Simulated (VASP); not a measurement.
# Fe3Ge with SCAN: from relaxation to properties, part 3 of 8

Wanted: the relaxed cell of Fe3Ge and its properties. The start is a cell from a database of measured crystal structures.

VASP 6.6.1, plane waves and PAW; the level of theory is named at each step.

Still holding for the runs below: The magnetic state follows from one typed start and may not be the lowest. The k-mesh is coarse for a metal.

So far, moment of the cell, from the last line of the log (μB): step 2 (relaxing cell and atoms (SCAN)) 14.8; step 4 (density, ELF and potential (SCAN)) 14.8.

### 5. Bands along the symmetry lines (SCAN)

Level of this step: SCAN, spin-polarised from a ferromagnetic start; plane waves and PAW (Fe, Ge_d) (VASP).

Levels along the symmetry lines show where the bands peak and cross; KPOINTS_OPT computes them in the converged potential.

Contents of INCAR:

```
SYSTEM = Fe3Ge
PREC = Accurate
ENCUT = 410
EDIFF = 1E-06
NELM = 100
ISMEAR = 1
SIGMA = 0.2
LREAL = .FALSE.
ALGO = Normal
METAGGA = SCAN
LASPH = .TRUE.
NBANDS = 72
ISPIN = 2
MAGMOM = 2.517 2.517 2.517 2.517 2.517 2.517 -0.132 -0.132
LMAXMIX = 4
LORBIT = 11
LWAVE = .FALSE.
LCHARG = .FALSE.
KPAR = 4
```

Contents of POSCAR:

```
Fe3Ge
1.0
    5.1242062926      0.0000000000      0.0000000000
   -2.5621031463      4.4376928237      0.0000000000
    0.0000000000      0.0000000000      4.1980405862
Fe Ge
6 2
Direct
    0.8388153241      0.6776306482      0.2500000000
    0.1611846759      0.8388153241      0.7500000000
    0.3223693518      0.1611846759      0.2500000000
    0.1611846759      0.3223693518      0.7500000000
    0.8388153241      0.1611846759      0.2500000000
    0.6776306482      0.8388153241      0.7500000000
    0.3333333333      0.6666666667      0.2500000000
    0.6666666667      0.3333333333      0.7500000000
```

Contents of KPOINTS:

```
Automatic mesh
0
Gamma
5 5 5
0 0 0
```

Contents of KPOINTS_OPT:

```
Line mode
12
Line-mode
Reciprocal
  0.00000000   0.00000000   0.00000000 GAMMA
  0.50000000   0.00000000   0.00000000 M

  0.50000000   0.00000000   0.00000000 M
  0.33333333   0.33333333   0.00000000 K

  0.33333333   0.33333333   0.00000000 K
  0.00000000   0.00000000   0.00000000 GAMMA

  0.00000000   0.00000000   0.00000000 GAMMA
  0.00000000   0.00000000   0.50000000 A

  0.00000000   0.00000000   0.50000000 A
  0.50000000   0.00000000   0.50000000 L

  0.50000000   0.00000000   0.50000000 L
  0.33333333   0.33333333   0.50000000 H

  0.33333333   0.33333333   0.50000000 H
  0.00000000   0.00000000   0.50000000 A

  0.50000000   0.00000000   0.50000000 L
  0.50000000   0.00000000   0.00000000 M

  0.33333333   0.33333333   0.00000000 K
  0.33333333   0.33333333   0.50000000 H
```

Potentials, in the order of the species: Fe and Ge_d (PBE family, release 64).

Command:

```
$ mpirun -np 4 vasp_std
```

Output:

```text
[... set-up lines as in an earlier step ...]
 entering main loop
       N       E                     dE             d eps       ncg     rms          rms(c)
DAV:   1     0.628163904845E+03    0.62816E+03   -0.24206E+04  5384   0.211E+03
DAV:   2    -0.254387493401E+02   -0.65360E+03   -0.58638E+03  4320   0.523E+02
DAV:   3    -0.152697363521E+03   -0.12726E+03   -0.11600E+03  4384   0.163E+02
DAV:   4    -0.161496156563E+03   -0.87988E+01   -0.87189E+01  4952   0.507E+01
DAV:   5    -0.161625169958E+03   -0.12901E+00   -0.12899E+00  4768   0.660E+00    0.333E+01
DAV:   6    -0.151449351688E+03    0.10176E+02   -0.54597E+01  5176   0.757E+01    0.253E+01
DAV:   7    -0.147723662709E+03    0.37257E+01   -0.99101E+00  5200   0.333E+01    0.110E+01
DAV:   8    -0.147774542440E+03   -0.50880E-01   -0.11403E+00  5104   0.601E+00    0.503E+00
DAV:   9    -0.147737088620E+03    0.37454E-01   -0.24961E-01  5072   0.335E+00    0.177E+00
DAV:  10    -0.147752832785E+03   -0.15744E-01   -0.62735E-02  5184   0.150E+00    0.779E-01
DAV:  11    -0.147755583442E+03   -0.27507E-02   -0.24103E-02  5376   0.101E+00    0.260E-01
DAV:  12    -0.147754084400E+03    0.14990E-02   -0.44322E-03  4760   0.412E-01    0.778E-02
DAV:  13    -0.147754133464E+03   -0.49064E-04   -0.43956E-04  4768   0.111E-01    0.407E-02
DAV:  14    -0.147753876589E+03    0.25687E-03   -0.11778E-04  4696   0.587E-02    0.226E-02
DAV:  15    -0.147753713509E+03    0.16308E-03   -0.35046E-05  4832   0.348E-02    0.721E-03
DAV:  16    -0.147753608012E+03    0.10550E-03   -0.95878E-06  4688   0.173E-02    0.356E-03
DAV:  17    -0.147753645528E+03   -0.37516E-04   -0.19774E-06  4120   0.802E-03    0.127E-03
DAV:  18    -0.147753652410E+03   -0.68822E-05   -0.46975E-07  3176   0.381E-03    0.687E-04
DAV:  19    -0.147753657031E+03   -0.46207E-05   -0.36802E-07  3032   0.293E-03    0.647E-04
DAV:  20    -0.147753656175E+03    0.85581E-06   -0.13788E-07  2680   0.209E-03
   1 F= -.14775366E+03 E0= -.14775486E+03  d E =0.361630E-02  mag=    14.7568
 Start KPOINTS_OPT (optional k-point list driver)
k-point batch [1-15\108]
       N       E                     dE             ncg
DAV:   1     0.942819680209E+04   -0.36492E+04     5392
DAV:   2     0.681010685892E+02   -0.93601E+04     4320
DAV:   3    -0.172206839004E+04   -0.17902E+04     4480
DAV:   4    -0.185089525560E+04   -0.12883E+03     4776
DAV:   5    -0.185290310143E+04   -0.20078E+01     4680
DAV:   6    -0.185294173197E+04   -0.38631E-01     5008
DAV:   7    -0.185294280025E+04   -0.10683E-02     4720
DAV:   8    -0.185294285093E+04   -0.50680E-04     5040
DAV:   9    -0.185294285276E+04   -0.18285E-05     3096
DAV:  10    -0.185294285289E+04   -0.13186E-06     2656
[...]
k-point batch [106-108\108]
       N       E                     dE             ncg
DAV:   1     0.226041105736E+05   -0.46779E+04     1056
DAV:   2     0.207591728859E+05   -0.18449E+04      864
DAV:   3     0.204074628456E+05   -0.35171E+03      904
DAV:   4     0.203814525205E+05   -0.26010E+02      928
DAV:   5     0.203810559507E+05   -0.39657E+00      944
DAV:   6     0.203810487802E+05   -0.71705E-02      992
DAV:   7     0.203810485828E+05   -0.19739E-03      952
DAV:   8     0.203810485742E+05   -0.86613E-05      968
DAV:   9     0.203810485738E+05   -0.34486E-06      656
```

Elapsed: 9.2 min, on 4 MPI ranks of Intel Xeon Platinum 8259CL at 2.50GHz (Skylake/Cascade Lake), shared host; peak memory 1.6 GiB; 37 min of CPU time.

OUTCAR, selected parts (step 5):

```text
   k-points           NKPTS =     15   k-points in BZ     NKDIM =     15   number of bands    NBANDS=     72

   NELECT =      76.0000    total number of electrons

 E-fermi :   7.4580

 k-point     4 :       0.2000    0.2000    0.0000
  band No.  band energies     occupation
    ...
     40       5.5253      1.00000
     41       6.0032      1.00000
     42       6.1273      1.00000
     43       6.3084      1.00000
     44       7.3510      0.88894
     45       7.6428     -0.01528
     46       7.7387     -0.03166
     47       9.5472     -0.00000
     48       9.5942     -0.00000
     49      10.0522     -0.00000
    ...

  Total       -0.0106467     -0.0106467      0.0128194      0.0000000     -0.0000000      0.0000000
  in kB       -0.1786887     -0.1786887      0.2151526      0.0000000     -0.0000000      0.0000000
  external PRESSURE =      -0.0474083 kB  Pullay stress =       0.0000000 kB

 POSITION                                       TOTAL-FORCE (eV/Angst)
 -----------------------------------------------------------------------------------
      2.56210      3.00712      1.04951         0.000000     -0.008797     -0.000000
     -1.32319      3.72240      3.14853         0.007618     -0.004399      0.000000
      1.23892      0.71529      1.04951         0.007618      0.004399      0.000000
      0.00000      1.43058      3.14853        -0.000000      0.008797      0.000000
      3.88529      0.71529      1.04951        -0.007618      0.004399     -0.000000
      1.32319      3.72240      3.14853        -0.007618     -0.004399     -0.000000
     -0.00000      2.95846      1.04951        -0.000000     -0.000000     -0.000000
      2.56210      1.47923      3.14853        -0.000000      0.000000      0.000000
 -----------------------------------------------------------------------------------
    total drift:                               -0.000000      0.000000      0.000000

  FREE ENERGIE OF THE ION-ELECTRON SYSTEM (eV)
  ---------------------------------------------------
  free  energy   TOTEN  =      -147.7536561753 eV

  energy  without entropy=     -147.7572724758  energy(sigma->0) =     -147.75486161

[... 19 parts as in an earlier step ...]

[... 4 further parts left out ...]
```

Spin-orbit coupling is off here; it would split degenerate levels.

Numbers from this step:

```
SCF cycles : 20
bands      : 72
pressure   : -0.004741 GPa
```

Spin up. Electronic bands along the path, in eV, zero at the Fermi level; # counts the bands kept:

```csv
point,#31,#32,#33,#34,#35,#36,#37,#38
Γ,-1.06,-0.97,-0.34,-0.34,0.49,0.49,2.27,3.21
0.45 of the way,-1.11,-1.03,-0.35,0.36,1.22,2.03,2.59,2.93
M,-1.15,-0.25,1.04,1.30,1.45,1.63,2.59,4.72
0.55 of the way,-1.18,0.14,1.13,1.37,1.45,1.56,3.17,3.49
K,-1.19,0.71,0.71,1.69,1.77,1.77,2.48,3.36
0.45 of the way,-1.14,-0.36,0.07,0.23,1.94,2.15,2.70,3.00
Γ,-1.06,-0.97,-0.34,-0.34,0.49,0.49,2.27,3.21
0.45 of the way,-1.09,-0.99,-0.69,-0.69,0.19,0.19,1.70,3.83
A,-1.04,-1.04,-0.83,-0.83,-0.83,-0.83,2.04,2.04
0.45 of the way,-1.18,-1.18,-0.67,-0.67,-0.41,-0.41,2.69,2.69
L,-1.18,-1.18,-0.47,-0.47,0.06,0.06,5.48,5.48
0.55 of the way,-1.20,-1.20,-1.00,-1.00,1.19,1.19,4.57,4.57
H,-1.20,-1.20,-1.15,-1.15,2.02,2.02,4.07,4.07
0.45 of the way,-1.18,-1.18,-0.96,-0.96,0.40,0.40,3.05,3.05
A,-1.04,-1.04,-0.83,-0.83,-0.83,-0.83,2.04,2.04
jump to L,-1.18,-1.18,-0.47,-0.47,0.06,0.06,5.48,5.48
0.55 of the way,-0.99,-0.77,-0.24,-0.15,1.46,1.99,3.52,3.64
M,-1.15,-0.25,1.04,1.30,1.45,1.63,2.59,4.72
jump to K,-1.19,0.71,0.71,1.69,1.77,1.77,2.48,3.36
0.45 of the way,-1.52,-0.22,-0.22,0.02,1.74,1.75,2.28,5.59
H,-1.20,-1.20,-1.15,-1.15,2.02,2.02,4.07,4.07
```

Of the projections kept (Fe, Ge), the largest for each band there; the rest of the weight can lie on other orbitals:

```csv
point,#31,#32,#33,#34,#35,#36,#37,#38
Γ,Fe 1.00,Fe 1.00,Fe 0.94,Fe 0.94,Fe 0.75,Fe 0.75,Fe 0.85,Ge 0.54
M,Fe 1.00,Fe 0.93,Fe 0.79,Fe 0.77,Fe 0.71,Fe 0.59,Fe 0.56,Fe 0.67
K,Fe 1.00,Fe 0.69,Fe 0.69,Fe 0.81,Fe 0.73,Fe 0.73,Fe 0.89,Fe 0.86
Γ,Fe 1.00,Fe 1.00,Fe 0.94,Fe 0.94,Fe 0.75,Fe 0.75,Fe 0.85,Ge 0.54
A,Fe 1.00,Fe 1.00,Fe 0.95,Fe 0.95,Fe 0.95,Fe 0.95,Fe 0.80,Fe 0.80
L,Fe 0.99,Fe 0.99,Fe 0.87,Fe 0.87,Fe 0.87,Fe 0.87,Fe 0.53,Fe 0.53
```

Spin down. Electronic bands along the path, in eV, zero at the Fermi level; # counts the bands kept:

```csv
point,#16,#17,#18,#19,#20,#21,#22,#23
Γ,-0.68,-0.68,-0.46,-0.46,1.45,1.45,1.45,1.51
0.45 of the way,-0.69,-0.45,-0.42,-0.41,0.64,1.10,1.21,1.39
M,-0.41,-0.37,-0.31,-0.15,0.09,0.22,0.77,1.09
0.55 of the way,-0.45,-0.38,-0.32,-0.31,0.17,0.19,0.67,0.96
K,-0.59,-0.46,-0.34,-0.34,0.18,0.18,0.62,1.24
0.45 of the way,-0.61,-0.42,-0.38,-0.28,0.42,0.56,0.93,1.38
Γ,-0.68,-0.68,-0.46,-0.46,1.45,1.45,1.45,1.51
0.45 of the way,-0.88,-0.67,-0.67,-0.42,1.17,1.30,1.30,1.46
A,-1.27,-1.27,-1.27,0.51,0.51,1.23,1.23,1.23
0.45 of the way,-1.23,-1.08,-1.08,0.47,0.47,1.07,1.07,1.29
L,-1.07,-0.86,-0.86,0.39,0.39,0.90,0.90,1.02
0.55 of the way,-0.90,-0.68,-0.68,0.19,0.19,0.61,0.61,1.19
H,-0.91,-0.32,-0.32,-0.14,-0.14,0.57,0.57,1.15
0.45 of the way,-1.05,-0.97,-0.97,0.35,0.35,0.91,0.91,1.39
A,-1.27,-1.27,-1.27,0.51,0.51,1.23,1.23,1.23
jump to L,-1.07,-0.86,-0.86,0.39,0.39,0.90,0.90,1.02
0.55 of the way,-0.76,-0.46,-0.13,-0.03,0.17,0.30,0.91,0.92
M,-0.41,-0.37,-0.31,-0.15,0.09,0.22,0.77,1.09
jump to K,-0.59,-0.46,-0.34,-0.34,0.18,0.18,0.62,1.24
0.45 of the way,-0.98,-0.44,-0.01,-0.01,0.27,0.27,0.50,0.64
H,-0.91,-0.32,-0.32,-0.14,-0.14,0.57,0.57,1.15
```

Of the projections kept (Fe, Ge), the largest for each band there; the rest of the weight can lie on other orbitals:

```csv
point,#16,#17,#18,#19,#20,#21,#22,#23
Γ,Fe 0.94,Fe 0.94,Fe 1.00,Fe 1.00,Fe 0.95,Fe 0.94,Fe 0.94,Fe 0.98
M,Fe 0.99,Fe 1.00,Fe 0.91,Fe 0.97,Fe 0.97,Fe 0.93,Fe 1.00,Fe 0.95
K,Fe 0.99,Fe 0.95,Fe 0.97,Fe 0.97,Fe 0.93,Fe 0.93,Fe 0.99,Fe 1.00
Γ,Fe 0.94,Fe 0.94,Fe 1.00,Fe 1.00,Fe 0.95,Fe 0.94,Fe 0.94,Fe 0.98
A,Fe 0.95,Fe 0.95,Fe 0.95,Fe 1.00,Fe 1.00,Fe 0.98,Fe 0.98,Fe 0.98
L,Fe 0.98,Fe 0.99,Fe 0.99,Fe 0.99,Fe 0.99,Fe 0.97,Fe 0.97,Fe 0.96
```

There is no gap at this level.

[end of part 3 of 8]

[Lines on the potential files, build, host, timing and source positions are cut from VASP's logs without a mark.]

[Logs are printed without paths, hosts, clocks, repeated set-up lines and the standing remarks that a program may print on its own settings, such as how far it seeks lower states.]

[Hosts, paths, dates, database ids (printed as entryN), source tags and the programs' standing remarks are cut or masked in the printed files.]

[A measured line is paired with the nearest computed mode of its activity, which favours agreement.]

[In band tables of VASP the shares of atoms and orbitals are scaled to a sum of 1 inside the atoms' spheres.]
